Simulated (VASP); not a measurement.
A run of VASP 6.6.1 is set up as follows.

The input INCAR:

```
SYSTEM = HfNbSe4
PREC = Accurate
ENCUT = 520
EDIFF = 1E-6
ISMEAR = 0
SIGMA = 0.1
LREAL = .False.
LASPH = .True.
NELM = 150
ALGO = Normal
ISIF = 2
LWAVE = .False.
LCHARG = .False.
ISPIN = 2
MAGMOM = 0.02 0.51 -0.04 -0.04 -0.01 -0.01
LORBIT = 11
LMAXMIX = 4
GGA = PE
NBANDS = 36
```

Contents of KPOINTS:

```
regular mesh
0
Gamma
  4 4 4
  0 0 0
```

POSCAR

```
HfNbSe4
1.0
   -3.0927577200      3.0927577200      4.0932011800
    3.0927577200     -3.0927577200      4.0932011800
    3.0927577200      3.0927577200     -4.0932011800
Hf Nb Se
1 1 4
Direct
    0.0000000000      0.0000000000      0.0000000000
    0.5000000000      0.5000000000      0.0000000000
    0.2500000000      0.7500000000      0.5000000000
    0.7500000000      0.2500000000      0.5000000000
    0.2387148000      0.2387148000      0.0000000000
    0.7612852000      0.7612852000      0.0000000000
```

Potentials or basis: VASP PAW PBE potentials, release 64 (Hf_pv, Nb_sv, Se).

Run with:

```sh
$ cat potpaw_PBE.64/Hf_pv/POTCAR potpaw_PBE.64/Nb_sv/POTCAR potpaw_PBE.64/Se/POTCAR > POTCAR
$ mpirun -np 1 vasp_std > vasp.out
```

Q: Predict the pressure.

A: 33.1 GPa.

Q: Estimate the largest force.

A: 11.503 eV/Å.

Q: Estimate the net moment.

A: 0.00 μB per cell.

Stress tensor (GPa, compression positive):
```
 -3.57   0.00   0.00
  0.00  -3.57   0.00
  0.00   0.00 106.36
```

Caveat: the pressure on the cell as given is tens of GPa; forces of over 1 eV/Å show positions far from the minimum, so gaps and moduli don't describe the material at rest. The run has no spin-orbit coupling, so splittings on Hf are missing.

Time and hardware: the PBE single point behind this (6 atoms in its input) needed 4.3 min on one MPI rank of Intel Xeon Platinum 8488C (Sapphire Rapids). The host was shared with other jobs.
